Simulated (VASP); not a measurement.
Method: PBE GGA, VASP's PBE PAW potentials (set 64) (plane waves; VASP).

The input files of a VASP run:

### KPOINTS
```
kpoints
0
gamma
4 4 4
0 0 0
```

INCAR:
```
SYSTEM=C
PREC=Normal; ENCUT=500; LREAL=.False.
LASPH=.True.; NBANDS=100
EDIFF=1E-8; NELM=1; ALGO=Exact
ISMEAR=0; SIGMA=0.01
GGA=PE
LWAVE=.True.; LCHARG=.False.
LOPTICS=.True.
```

**POSCAR**
```
C
2.522250
  0.0000000000   0.7071067499   0.7071067499
  0.7071067499   0.0000000000   0.7071067499
  0.7071067499   0.7071067499   0.0000000000
C
2
Direct
  0.0000000000   0.0000000000   0.0000000000
  0.2500000000   0.2500000000   0.2500000000
```

POTCAR, in this order: C_GW_new (PBE.64 set). Program: vasp_std. Read from the step before: WAVECAR.

Output of the run:

**OUTCAR**
```
 ion  position               nearest neighbor table
   1  0.000  0.000  0.000-   2 1.54   2 1.54   2 1.54   2 1.54
   2  0.250  0.250  0.250-   1 1.54   1 1.54   1 1.54   1 1.54
  LATTYP: Found a face centered cubic cell.
 ALAT       =     3.5670000000
 Subroutine PRICEL returns:
 Original cell was already a primitive cell.
 Subroutine GETGRP returns: Found 48 space group operations
The static configuration has the point symmetry T_d .
 The point group associated with its full space group is O_h .
The dynamic configuration has the point symmetry T_d .
 Subroutine INISYM returns: Found 48 space group operations
 Subroutine IBZKPT returns following result:
 Found      8 irreducible k-points:

 Following reciprocal coordinates:
            Coordinates               Weight
  0.000000  0.000000  0.000000      1.000000
  0.250000  0.000000  0.000000      8.000000
  0.500000  0.000000  0.000000      4.000000
  0.250000  0.250000  0.000000      6.000000
  0.500000  0.250000  0.000000     24.000000
 -0.250000  0.250000  0.000000     12.000000
  0.500000  0.500000  0.000000      3.000000
 -0.250000  0.500000  0.250000      6.000000
...
```

**OSZICAR**
```
       N       E                     dE             d eps       ncg     rms          rms(c)
DIA:   1    -0.180602250374E+02   -0.18060E+02    0.00000E+00     0   0.000E+00
   1 F= -.18060225E+02 E0= -.18060225E+02  d E =0.000000E+00
 imaginary and real dielectric function
```

### OUTCAR
```


 plasma frequency squared (from intraband transitions) (eV^2)
  --------------------------------------------------------------------------------------
       0.000       0.000       0.000
       0.000       0.000       0.000
       0.000       0.000       0.000

 plasma frequency squared (from interband transitions, int dw w eps(2)(w)) (eV^2)
  --------------------------------------------------------------------------------------
    1060.182       0.000      -0.000      -0.000       0.000       0.000
      -0.000       0.000    1060.182       0.000      -0.000      -0.000
       0.000      -0.000      -0.000       0.000    1060.182       0.000
```
(Selected blocks of OUTCAR.)

OUTCAR:
```
 val. band max:       12.7150461742   @ k =   0.0000   0.0000   0.0000

 cond. band min:      17.1502205902   @ k =   0.2500   0.2500   0.0000



 k-point     1 :       0.0000    0.0000    0.0000
  band No.  band energies     occupation
      1      -8.7675      2.00000
      2      12.7148      2.00000
      3      12.7150      2.00000
      4      12.7150      2.00000
      5      18.3095      0.00000
      6      18.3098      0.00000
      7      18.3098      0.00000
      8      26.0653      0.00000
      9      32.0068      0.00000
     10      39.2145      0.00000
     11      39.2145      0.00000
     12      40.2410      0.00000
     13      40.2410      0.00000
     14      40.2410      0.00000
     15      47.5121      0.00000
     16      59.9003      0.00000
     17      59.9008      0.00000
     18      59.9008      0.00000
     19      79.6810      0.00000
     20      79.6811      0.00000
     21      79.6811      0.00000
     22      84.1203      0.00000
     23      84.1203      0.00000
     24      87.1033      0.00000
     25      87.1033      0.00000
     26      87.1035      0.00000
     27      91.7228      0.00000
     28      91.7232      0.00000
     29      91.7232      0.00000
     30      99.8296      0.00000
     31     111.0891      0.00000
     32     111.0892      0.00000
     33     111.0892      0.00000
     34     116.8399      0.00000
     35     116.8399      0.00000
     36     116.9579      0.00000
     37     116.9580      0.00000
     38     116.9580      0.00000
     39     117.1473      0.00000
     40     117.1473      0.00000
     41     121.8985      0.00000
     42     121.8986      0.00000
     43     121.8986      0.00000
     44     123.0323      0.00000
     45     123.0323      0.00000
     46     123.0325      0.00000
     47     124.2896      0.00000
     48     124.2896      0.00000
     49     124.2897      0.00000
     50     125.8331      0.00000
     51     132.0986      0.00000
     52     133.2893      0.00000
...
```

This step makes one exact diagonalisation from the orbitals read in, to get many empty bands. It runs no self-consistency loop of its own.

The compound is C in the diamond structure. The cell was not relaxed at this level. The k-mesh is coarse (spacing up to 0.76 per Å, 2π included), so the numbers may not be converged in it.
